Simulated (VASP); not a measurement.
# SiTe2 (R-3m) in VASP: notebook

Aim: see how the results for SiTe2 move with the level of theory and the settings. Levels: PBE, r2SCAN. Tasks: single point.

Everything below comes from runs of VASP 6.6.1. Logs are shortened: lines on timing, memory, paths and dates and some standing lists are left out, and cuts for length are marked.

## 1. The cell of the first run

The structure is trigonal, space group R-3m (No. 166). The conventional cell has a = 3.775 Å, b = 3.775 Å, c = 20.638 Å, α = 90.00°, β = 90.00°, γ = 120.00°. Within 3.6 Å of Si (site symmetry -3m) lie 6 Te at 2.71 Å. Te (site symmetry 3m) has 3 Si at 2.71 Å within 3.6 Å.

## 2. Single point, PBE

INCAR reads:

```
  ALGO = Normal
  EDIFF = 1E-6
  ENCUT = 500
  GGA = PE
  GGA_COMPAT = False
  ISIF = 2
  ISMEAR = -1
  LASPH = True
  LCHARG = False
  LREAL = False
  LWAVE = False
  NBANDS = 15
  NELM = 120
  PREC = Accurate
  SIGMA = 0.02
```

KPOINTS reads:

```
k-points
0
Gamma
  6 6 6
```

POSCAR reads:

```
SiTe2
1.0
    1.8876949122      1.0898611658      6.8791868388
   -1.8876949122      1.0898611658      6.8791868388
    0.0000000000     -2.1797223313      6.8791868388
Si Te
1 2
Direct
    0.0000000000      0.0000000000      0.0000000000
    0.2551965242      0.2551965242      0.2551965242
    0.7448034758      0.7448034758      0.7448034758
```

Potentials or basis: VASP PAW PBE potentials, release 64 (Si, Te).

Started as:

```bash
$ cat potpaw_PBE.64/Si/POTCAR potpaw_PBE.64/Te/POTCAR > POTCAR
$ mpirun -np 1 vasp_std > vasp.out
```

OUTCAR:

```text
EDIFF = 1E-6
   ENCUT = 500
   GGA = PE
   ISIF = 2
   ISMEAR = -1
   LASPH = True
   LREAL = False
   NELM = 120
   PREC = Accurate

 ion  position               nearest neighbor table
   1  0.000  0.000  0.000-   3 2.71   2 2.71   3 2.71   3 2.71   2 2.71   2 2.71
   2  0.255  0.255  0.255-   1 2.71   1 2.71   1 2.71
   3  0.745  0.745  0.745-   1 2.71   1 2.71   1 2.71

  LATTYP: Found a trigonal (rhomboedric) cell.
 ALAT       =     7.2162594885
 COS(alpha) =     0.8631422729

  Lattice vectors:

 A1 = (   1.8876949122,   1.0898611658,   6.8791868388)
 A2 = (  -1.8876949122,   1.0898611658,   6.8791868388)
 A3 = (   0.0000000000,  -2.1797223313,   6.8791868388)

Analysis of symmetry for initial positions (statically):
=====================================================================
 Subroutine PRICEL returns:
 Original cell was already a primitive cell.

 Routine SETGRP: Setting up the symmetry group for a
 trigonal (rhombohedral) supercell.

 Subroutine GETGRP returns: Found 12 space group operations
 (whereof 12 operations were pure point group operations)
 out of a pool of 12 trial point group operations.

The static configuration has the point symmetry D_3d.

Analysis of symmetry for dynamics (positions and initial velocities):
=====================================================================
 Subroutine PRICEL returns:
 Original cell was already a primitive cell.

 Routine SETGRP: Setting up the symmetry group for a
 trigonal (rhombohedral) supercell.

 Subroutine GETGRP returns: Found 12 space group operations
 (whereof 12 operations were pure point group operations)
 out of a pool of 12 trial point group operations.

The dynamic configuration has the point symmetry D_3d.

 Subroutine INISYM returns: Found 12 space group operations
 (whereof 12 operations are pure point group operations),
 and found     1 'primitive' translations

----------------------------------------------------------------------------------------

                                     Primitive cell

  volume of cell :      84.9164

  direct lattice vectors                    reciprocal lattice vectors
     1.887694912  1.089861166  6.879186839     0.264873310  0.152924677  0.048455339
    -1.887694912  1.089861166  6.879186839    -0.264873310  0.152924677  0.048455339
     0.000000000 -2.179722331  6.879186839     0.000000000 -0.305849354  0.048455339

  length of vectors
     7.216259489  7.216259489  7.216259488     0.309663926  0.309663926  0.309663926

  position of ions in fractional coordinates (direct lattice)
     0.000000000  0.000000000  0.000000000
     0.255196524  0.255196524  0.255196524
     0.744803476  0.744803476  0.744803476

  ion indices of the primitive-cell ions
   primitive index   ion index
                 1           1
                 2           2
                 3           3

----------------------------------------------------------------------------------------

 KPOINTS: k-points

Automatic generation of k-mesh.
 Grid dimensions read from file:
 generate k-points for:    6    6    6

 Generating k-lattice:

  Cartesian coordinates                     Fractional coordinates (reciprocal lattice)
     0.044145552  0.025487446  0.008075890     0.166666667  0.000000000  0.000000000
    -0.044145552  0.025487446  0.008075890     0.000000000  0.166666667  0.000000000
     0.000000000 -0.050974892  0.008075890     0.000000000  0.000000000  0.166666667

  Length of vectors
     0.051610654  0.051610654  0.051610654

  Shift w.r.t. Gamma in fractional coordinates (k-lattice)
     0.000000000  0.000000000  0.000000000

 Subroutine IBZKPT returns following result:
 ===========================================

 Found     32 irreducible k-points:

 Following reciprocal coordinates:
            Coordinates               Weight
  0.000000  0.000000  0.000000      1.000000
  0.166667  0.000000  0.000000      6.000000
  0.333333  0.000000 -0.000000      6.000000
  0.500000  0.000000  0.000000      3.000000
  0.166667  0.166667 -0.000000      6.000000
  0.333333  0.166667  0.000000     12.000000
[... 16 lines left out ...]
  0.500000  0.500000  0.166667      6.000000
 -0.333333  0.500000  0.166667     12.000000
 [... further k-points ...]
   k-points           NKPTS =     32   k-points in BZ     NKDIM =     32   number of bands    NBANDS=     15
   number of dos      NEDOS =    301   number of ions     NIONS =      3
   total plane-waves  NPLWV = 157464
   dimension x,y,z NGX =    54 NGY =   54 NGZ =   54
   dimension x,y,z NGXF=   108 NGYF=  108 NGZF=  108
   ions per type =               1   2
   NGX,Y,Z   is equivalent  to a cutoff of  12.44, 12.44, 12.44 a.u.
   NGXF,Y,Z  is equivalent  to a cutoff of  24.88, 24.88, 24.88 a.u.
 SYSTEM =  unknown system
   PREC   = accura    normal or accurate (medium, high low for compatibility)
   ISTART =      0    job   : 0-new  1-cont  2-samecut
   ICHARG =      2    charge: 1-file 2-atom 10-const
   ISPIN  =      1    spin polarized calculation?
   LNONCOLLINEAR =      F non collinear calculations
   LSORBIT =      F    spin-orbit coupling
   LASPH  =      T    aspherical Exc in radial PAW
   ENCUT  =  500.0 eV  36.75 Ry    6.06 a.u.  13.16 13.16 13.16*2*pi/ulx,y,z
   NELM   =    120;   NELMIN=  2; NELMDL= -5     # of ELM steps
   EDIFF  = 0.1E-05   stopping-criterion for ELM
   LREAL  =      F    real-space projection
   EDIFFG = 0.1E-04   stopping-criterion for IOM
   NSW    =      0    number of steps for IOM
   IBRION =     -1    ionic relax: 0-MD 1-quasi-New 2-CG
   NFREE  =      0    steps in history (QN), initial steepest desc. (CG)
   ISIF   =      2    stress and relaxation
   ISYM   =      2    0-nonsym 1-usesym 2-fastsym
   POTIM  = 0.5000    time-step for ionic-motion
   TEBEG  =    0.0;   TEEND  =   0.0 temperature during run
   PSTRESS=    0.0 pullay stress
   NELECT =      16.0000    total number of electrons
   NUPDOWN=      -1.0000    fix difference up-down
   EMIN   =  10.00;   EMAX   =-10.00  energy-range for DOS
   EFERMI =   0.00;   METHOD = LEGACY
   ISMEAR =    -1;   SIGMA  =   0.02  broadening in eV -4-tet -1-fermi 0-gaus
   EFERMI_NEDOS =   21; number of points for ismear=-14 and -15
   IALGO  =     38    algorithm
   IMIX   =      4    mixing-type and parameters
     AMIX     =   0.40;   BMIX     =  1.00
     AMIX_MAG =   1.60;   BMIX_MAG =  1.00
  volume/ion in A,a.u.               =      28.31       191.01
  Fermi-wavevector in a.u.,A,eV,Ry     =   0.938536  1.773576 11.984695  0.880850
  Thomas-Fermi vector in A             =   2.065758
   LORBIT       =      0    0 simple, 1 ext, 2 COOP (PROOUT), +10 PAW based schemes
   GGA     = PE    functional components
   LHFCALC =     F    Hartree Fock is set to
   AEXX    =    0.0000 exact exchange contribution
   IVDW    =     0    specifies the selected vdW correction
   LEPSILON=     F    determine dielectric tensor
   LRPA    =     F    only Hartree local field effects (RPA)
 non-spin polarized calculation
  energy-cutoff  :      500.00
  volume of cell :       84.92
 maximum number of plane-waves:      2176
 NGX is ok and might be reduce to    54
   NGX = 27   NGY = 27   NGZ = 27

 number of electron      16.0000000 magnetization

 Free energy of the ion-electron system (eV)
  ---------------------------------------------------
  ext. energy  EPLUGINS =         0.00000000
  ---------------------------------------------------
  free energy    TOTEN  =       -11.53910997 eV

  energy without entropy =      -11.53680854  energy(sigma->0) =      -11.53795926

 E-fermi :   6.0562     XC(G=0):  -9.2438

 val. band max:        6.0418527886   @ k =   0.3333   0.3333  -0.0000
 cond. band min:       6.0831197761   @ k =   0.1667   0.0000   0.0000
 fundamental gap:      0.0412669875
 Fermi energy:         6.0562261946

 k-point     1 :       0.0000    0.0000    0.0000
  band No.  band energies     occupation
      1      -7.5340      2.00000
      2      -5.5253      2.00000
      3      -0.5758      2.00000
      4       5.1102      2.00000
      5       5.4173      2.00000
      6       5.4173      2.00000
      7       5.9365      1.99497
      8       5.9365      1.99497
      9       7.0036      0.00000
     10       9.2093      0.00000
     11       9.2791      0.00000
     12       9.2791      0.00000
     13      11.0558      0.00000
     14      12.5178      0.00000
     15      12.5178      0.00000

 k-point     2 :       0.1667    0.0000    0.0000
  band No.  band energies     occupation
      1      -7.1922      2.00000
      2      -5.2890      2.00000
      3      -0.4066      2.00000
      4       2.9778      2.00000
      5       4.2829      2.00000
      6       4.4639      2.00000
      7       5.1768      2.00000
      8       6.0831      0.41348
      9       7.7519      0.00000
     10       9.2198      0.00000
     11       9.7985      0.00000
     12      10.4615      0.00000
     13      11.2342      0.00000
     14      12.1848      0.00000
     15      13.3620      0.00000

 k-point     3 :       0.3333    0.0000   -0.0000
  band No.  band energies     occupation
      1      -6.2274      2.00000
      2      -4.7830      2.00000
      3      -0.9053      2.00000
      4       1.2941      2.00000
      5       2.5370      2.00000
      6       3.5527      2.00000
      7       4.8235      2.00000
      8       5.5828      2.00000
      9       6.3044      0.00001
     10       9.1269      0.00000
     11      10.3648      0.00000
     12      10.6128      0.00000
     13      11.2473      0.00000
     14      13.1953      0.00000
     15      14.2870      0.00000
[... 343 lines left out ...]
 k-point    23 :       0.5000    0.5000    0.1667
  band No.  band energies     occupation
      1      -6.1609      2.00000
      2      -4.9124      2.00000
      3      -0.8673      2.00000
      4       1.2785      2.00000
      5       3.0143      2.00000
      6       3.4835      2.00000
      7       4.6714      2.00000
      8       5.7969      2.00000
      9       5.8758      1.99976
     10       9.3274      0.00000
     11       9.7947      0.00000
     12      10.1392      0.00000
     13      10.6353      0.00000
     14      13.9196      0.00000
     15      14.3789      0.00000

 k-point    24 :      -0.3333    0.5000    0.1667
  band No.  band energies     occupation
      1      -5.3515      2.00000
      2      -4.6515      2.00000
      3      -1.6897      2.00000
      4       0.8453      2.00000
      5       2.1644      2.00000
      6       2.9506      2.00000
      7       4.5526      2.00000
      8       4.8251      2.00000
      9       6.3617      0.00000
     10       8.8308      0.00000
     11      10.0366      0.00000
     12      10.8523      0.00000
     13      11.2599      0.00000
     14      13.3326      0.00000
     15      14.3475      0.00000

 [... further k-points ...]

------------------------ aborting loop because EDIFF is reached ----------------------------------------

  FORCE on cell =-STRESS in cart. coord.  units (eV):
  Direction    XX          YY          ZZ          XY          YZ          ZX
  --------------------------------------------------------------------------------------
  -------------------------------------------------------------------------------------
  Total        0.5844805      0.5844805      1.0935763      0.0000000      0.0000000      0.0000000
  in kB       11.0278092     11.0278092     20.6332822      0.0000000      0.0000000      0.0000000
  external PRESSURE =      14.2296336 kB  Pullay stress =       0.0000000 kB

 VOLUME and BASIS-vectors are now :
 -----------------------------------------------------------------------------
  energy-cutoff  :      500.00
  volume of cell :       84.92
      direct lattice vectors                 reciprocal lattice vectors
     1.887694912  1.089861166  6.879186839     0.264873310  0.152924677  0.048455339
    -1.887694912  1.089861166  6.879186839    -0.264873310  0.152924677  0.048455339
     0.000000000 -2.179722331  6.879186839     0.000000000 -0.305849354  0.048455339

 POSITION                                       TOTAL-FORCE (eV/Angst)
 -----------------------------------------------------------------------------------
      0.00000      0.00000      0.00000         0.000000      0.000000      0.000000
      0.00000      0.00000      5.26663         0.000000     -0.000000     -0.170746
      0.00000      0.00000     15.37093         0.000000      0.000000      0.170746
 -----------------------------------------------------------------------------------
    total drift:                                0.000000      0.000000     -0.000000

  FREE ENERGIE OF THE ION-ELECTRON SYSTEM (eV)
  ---------------------------------------------------
  free  energy   TOTEN  =       -11.5391099720 eV

  energy  without entropy=      -11.5368085441  energy(sigma->0) =      -11.53795926
```

Run time: 97 s. Hardware: 1 thread of Intel Xeon Platinum 8259CL at 2.50GHz (Skylake/Cascade Lake), shared host; peak memory 0.38 GiB.

What came out:

| Item | Value |
| --- | --- |
| Free energy | -11.5391 eV |
| Pressure | 1.4 GPa |
| Largest force | 0.171 eV/Å |
| Band gap on the k mesh | zero (band 8 reaches 6.23 eV, above the bottom of band 9 at 5.50 eV) |

Forces in eV/Å, atoms in the order of the input:
```
Si   0.000  0.000  0.000
Te   0.000  0.000 -0.171
Te   0.000  0.000  0.171
```

Caveat: spin-orbit coupling is left out, which moves the levels of the heavy elements.

## 3. Single point, r2SCAN

POSCAR is that of step 2.

INCAR.step1 reads:

```
PREC     = Accurate       # precision mode
ENCUT    = 550            # plane-wave cutoff, eV
ISMEAR   = -1             # smearing method
SIGMA    = 0.02           # smearing width, eV
LREAL    = False          # projectors in reciprocal space
LASPH    = True           # aspherical terms in the spheres
NELM     = 120            # most SCF steps
NBANDS   = 15             # bands
GGA      = PE             # functional
ALGO     = Normal         # electronic algorithm
EDIFF    = 1E-5           # SCF threshold, eV
LWAVE    = True           # write WAVECAR
LCHARG   = False          # write CHGCAR
GGA_COMPAT= False
```

INCAR.step2 reads:

```
PREC     = Accurate       # precision mode
ENCUT    = 550            # plane-wave cutoff, eV
EDIFF    = 1E-6           # SCF threshold, eV
ISMEAR   = -1             # smearing method
SIGMA    = 0.02           # smearing width, eV
LREAL    = False          # projectors in reciprocal space
LASPH    = True           # aspherical terms in the spheres
NELM     = 120            # most SCF steps
ALGO     = Normal         # electronic algorithm
ISIF     = 2              # what is computed and relaxed
LWAVE    = False          # write WAVECAR
LCHARG   = True           # write CHGCAR
METAGGA  = R2SCAN         # meta-GGA
LMIXTAU  = True         
LELF     = True           # ELF
LVHAR    = True         
NBANDS   = 15             # bands
ISTART   = 1            
GGA_COMPAT= False
```

KPOINTS reads:

```
regular mesh
0
Gamma
  6 6 6
```

Potentials or basis: VASP PAW PBE potentials, release 64 (Si, Te).

Started as:

```bash
$ cat potpaw_PBE.64/Si/POTCAR potpaw_PBE.64/Te/POTCAR > POTCAR
$ cp INCAR.step1 INCAR
$ mpirun -np 1 vasp_std > vasp.out
$ cp INCAR.step2 INCAR
$ mpirun -np 1 vasp_std > vasp.out
```

Wall time 7.2 min (1 thread of Intel Xeon Platinum 8259CL at 2.50GHz (Skylake/Cascade Lake), shared host); peak memory 0.47 GiB.

The run converged. Its results:

```
Free energy            : -59.4312 eV
Pressure               : 0.8 GPa
Largest force          : 0.041 eV/Å
Band gap on the k mesh : zero (band 8 reaches 6.07 eV, above the bottom of band 9 at 5.31 eV)
```

Forces on the atoms (eV/Å):
```
Si   0.000  0.000  0.000
Te   0.000  0.000  0.041
Te   0.000  0.000 -0.041
```

Stress tensor (GPa, compression positive):
```
0.95 0.00 0.00
0.00 0.95 0.00
0.00 0.00 0.56
```

Levels at points of the mesh, in eV from the Fermi level:
| k point | band 5 | band 6 | band 7 | band 8 | band 9 | band 10 | band 11 | band 12 |
| --- | --- | --- | --- | --- | --- | --- | --- | --- |
| (0.00, 0.00, 0.00) | -0.73 | -0.73 | -0.17 | -0.17 | 1.32 | 3.40 | 3.40 | 3.57 |
| (0.50, 0.00, 0.00) | -3.29 | -3.02 | -2.18 | -0.81 | -0.14 | 2.70 | 4.69 | 4.99 |
| (0.50, 0.50, 0.00) | -3.15 | -3.10 | -1.08 | -0.72 | -0.57 | 3.43 | 3.48 | 3.98 |
| (0.50, 0.50, 0.50) | -0.79 | -0.79 | -0.08 | -0.08 | 2.19 | 3.36 | 3.36 | 3.44 |

Caveat: the PAW data sets were made with another functional, which shifts forces and pressure a little; spin-orbit coupling is left out, which moves the levels of the heavy elements.
